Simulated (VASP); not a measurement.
VASP input:

KPOINTS:
```
Automatic mesh
0
Gamma
10 10 7
0 0 0
```

### INCAR
```
SYSTEM = CuAu
PREC = Accurate
ENCUT = 400
EDIFF = 1E-6
NELM = 100
ALGO = Normal
LREAL = .FALSE.
LASPH = .TRUE.
ISMEAR = 1
SIGMA = 0.1
GGA = PE
LMAXMIX = 6
LWAVE = .FALSE.
LCHARG = .FALSE.
ISIF = 2
IBRION = 2
NSW = 40
EDIFFG = 0.01
```

File POSCAR:
```
CuAu
1
    2.8560000000     0.0000000000     0.0000000000
    0.0000000000     2.8560000000     0.0000000000
    0.0000000000     0.0000000000     3.7434000000
Cu Au
1 1
Direct
  0.0420168067   0.0175070028   0.0000000000
  0.5000000000   0.5000000000   0.5000000000
```

POTCAR, in this order: Cu Au (PBE.64 set). Program: vasp_std.

Q: One choice in this input is risky. Which, and does it do harm here?

A: The risk: EDIFFG is positive. Here it does no harm: the run (PBE GGA, plane waves, VASP's PBE PAW potentials (set 64)) converges to the same energy and pressure as with the safe setting.
### OSZICAR
```
       N       E                     dE             d eps       ncg     rms          rms(c)
DAV:   1     0.116426188747E+03    0.11643E+03   -0.95218E+03  6412   0.172E+03
DAV:   2    -0.406072943445E+01   -0.12049E+03   -0.11449E+03  6415   0.299E+02
DAV:   3    -0.794378899462E+01   -0.38831E+01   -0.38233E+01  7957   0.642E+01
DAV:   4    -0.798479469221E+01   -0.41006E-01   -0.40993E-01  6985   0.562E+00
DAV:   5    -0.798606360962E+01   -0.12689E-02   -0.12689E-02  9429   0.109E+00    0.107E+01
DAV:   6    -0.756266877875E+01    0.42339E+00   -0.90444E+00  6350   0.880E+01    0.554E+00
DAV:   7    -0.707199467125E+01    0.49067E+00   -0.31765E+00  7884   0.936E+01    0.527E+00
DAV:   8    -0.703509011976E+01    0.36905E-01   -0.21492E-01  9007   0.110E+01    0.272E+00
DAV:   9    -0.702850967097E+01    0.65804E-02   -0.26748E-02  9675   0.427E+00    0.240E-01
DAV:  10    -0.702765970673E+01    0.84996E-03   -0.63334E-03  9434   0.161E+00    0.127E-01
DAV:  11    -0.702763354728E+01    0.26159E-04   -0.50943E-04  9228   0.756E-01    0.517E-02
DAV:  12    -0.702761353631E+01    0.20011E-04   -0.71062E-05  8413   0.293E-01    0.138E-02
DAV:  13    -0.702761235804E+01    0.11783E-05   -0.30571E-06  6743   0.297E-02    0.205E-03
DAV:  14    -0.702761232037E+01    0.37668E-07   -0.57575E-07  3765   0.914E-03
   1 F= -.70276123E+01 E0= -.70274792E+01  d E =-.702761E+01
       N       E                     dE             d eps       ncg     rms          rms(c)
DAV:   1    -0.703336544464E+01   -0.57531E-02   -0.36059E+00  6247   0.140E+01    0.117E-01
DAV:   2    -0.703908832667E+01   -0.57229E-02   -0.58582E-02  9777   0.367E+00    0.191E-01
DAV:   3    -0.703872628445E+01    0.36204E-03   -0.77266E-04  7935   0.908E-01    0.104E-01
DAV:   4    -0.703868954570E+01    0.36739E-04   -0.29651E-05  7480   0.484E-02    0.969E-02
DAV:   5    -0.703847331557E+01    0.21623E-03   -0.68987E-04  9232   0.367E-01    0.196E-02
DAV:   6    -0.703847608055E+01   -0.27650E-05   -0.48266E-05  9710   0.180E-01    0.157E-02
DAV:   7    -0.703847172204E+01    0.43585E-05   -0.93374E-06  9278   0.615E-02    0.614E-03
DAV:   8    -0.703847101107E+01    0.71097E-06   -0.15500E-06  3638   0.296E-02
   2 F= -.70384710E+01 E0= -.70383199E+01  d E =-.108587E-01
       N       E                     dE             d eps       ncg     rms          rms(c)
DAV:   1    -0.700496498111E+01    0.33507E-01   -0.27345E+01  6261   0.405E+01    0.337E-01
DAV:   2    -0.705512587994E+01   -0.50161E-01   -0.50979E-01  9716   0.905E+00    0.468E-01
DAV:   3    -0.705285006773E+01    0.22758E-02   -0.51470E-03  8297   0.230E+00    0.270E-01
DAV:   4    -0.705254882613E+01    0.30124E-03   -0.21891E-04  7703   0.151E-01    0.251E-01
DAV:   5    -0.705102985092E+01    0.15190E-02   -0.51138E-03  9159   0.849E-01    0.403E-02
DAV:   6    -0.705102980201E+01    0.48907E-07   -0.15501E-04  9265   0.329E-01    0.247E-02
DAV:   7    -0.705102009573E+01    0.97063E-05   -0.42378E-05  9490   0.164E-01    0.582E-03
DAV:   8    -0.705102022846E+01   -0.13273E-06   -0.90107E-07  3911   0.230E-02
   3 F= -.70510202E+01 E0= -.70508462E+01  d E =-.234079E-01
```

The compound is CuAu in the L1_0 structure. In the starting cell atoms are displaced from their ideal sites.
